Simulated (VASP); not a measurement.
Here is the system:

```xyz
6
Lattice="3.3199 0.0000 0.0000 -1.6600 2.8751 0.0000 0.0000 0.0000 13.7372" Properties=species:S:1:pos:R:3 pbc="T T T"
W      1.7417     0.9798    10.3304
W     -0.0575     1.8904     3.4341
Se    -0.1272     1.9979    11.9089
Se     1.6275     1.0115     1.8441
Se     1.6677     0.8945     5.0275
Se     0.1277     1.8513     8.6666
```

Level of theory: PBE GGA, VASP's PBE PAW potentials (set 64) (plane waves; VASP 6.6.1). Run with 300 eV cut-off, 7×7×2 Γ-centred mesh shifted by (0.5, 0.5, 0.5), Gaussian smearing of 0.010 eV, potentials W_sv Se.

At this cut-off the stress carries a Pulay error, which pulls relaxed volumes low.

**Question.** Which forces act on the atoms, in eV/Å?

**Answer.** 
```
atom      Fx      Fy      Fz
----  ------  ------  ------
W1    -1.600  -0.400  -1.753
W2     0.955   0.422   0.079
Se3    2.005  -0.282   2.315
Se4   -0.312  -0.771  -1.803
Se5   -0.637   0.351   1.721
Se6   -0.410   0.681  -0.559
```

**Question.** Give the stress tensor in GPa (positive for a compressed cell).

**Answer.** 
```
 5.19   1.86   4.02
 1.86   4.74   0.27
 4.02   0.27  12.73
```
The pressure is its mean diagonal, 7.55 GPa.

The structure comes from a computed database's WSe2 entry; how it stands against other phases isn't given here. The cell was not relaxed at this level, atoms are displaced from their ideal sites.
